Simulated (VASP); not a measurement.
```
CELL_PARAMETERS angstrom
      0.00000     2.65582     2.65582
      2.65582     0.00000     2.65582
      2.65582     2.65582     0.00000
ATOMIC_POSITIONS crystal
  Co 0.00000 0.00000 0.00000
  Si 0.25000 0.25000 0.25000
  Si 0.75000 0.75000 0.75000
```

Computed with r2SCAN meta-GGA, VASP's PBE PAW potentials (set 64) (plane waves; VASP). Run with 480 eV cut-off, 14×14×14 Γ-centred mesh, first-order Methfessel-Paxton smearing of 0.10 eV, potentials Co Si.

Each row applies one change to this cell, which was relaxed at other settings and keeps the small stress of the first row; at a fixed cut-off the stress holds a Pulay part, so it need not integrate to ΔE exactly. Stress is in GPa, positive when the cell is compressed.

```tsv
change	ΔE (meV/atom)	σxx	σyy	σzz	largest shear component, with its sign (GPa)	largest force (eV/Å)
none	0.0	0.27	0.27	0.27	0.00	0.000
uniaxial strain of +0.5 % along z	0.1	-0.54	-0.54	-1.05	0.00	0.000
uniaxial strain of -0.5 % along z	0.4	1.10	1.10	1.64	0.00	0.000
uniaxial strain of +1.0 % along z	0.8	-1.34	-1.34	-2.33	0.00	0.000
uniaxial strain of -1.0 % along z	1.3	1.96	1.96	3.07	0.00	0.000
uniaxial strain of +1.5 % along z	1.9	-2.10	-2.10	-3.56	0.00	0.000
uniaxial strain of +2.0 % along z	…	…	…	…	…	…
```

### Question
Complete the blanks.

### Answer

- uniaxial strain of +2.0 % along z, ΔE (meV/atom): 3.5
- uniaxial strain of +2.0 % along z, σxx: -2.85
- uniaxial strain of +2.0 % along z, σyy: -2.85
- uniaxial strain of +2.0 % along z, σzz: -4.76
- uniaxial strain of +2.0 % along z, largest shear component, with its sign (GPa): 0.00
- uniaxial strain of +2.0 % along z, largest force (eV/Å): 0.000

Failed runs are left out, and for metals the shear rows, which the mesh's noise covers.

The compound is CoSi2 in the fluorite structure. The run is not spin-polarised, so no magnetic state was tried. The electron count is odd and the run is not spin-polarised, which forces a metal.
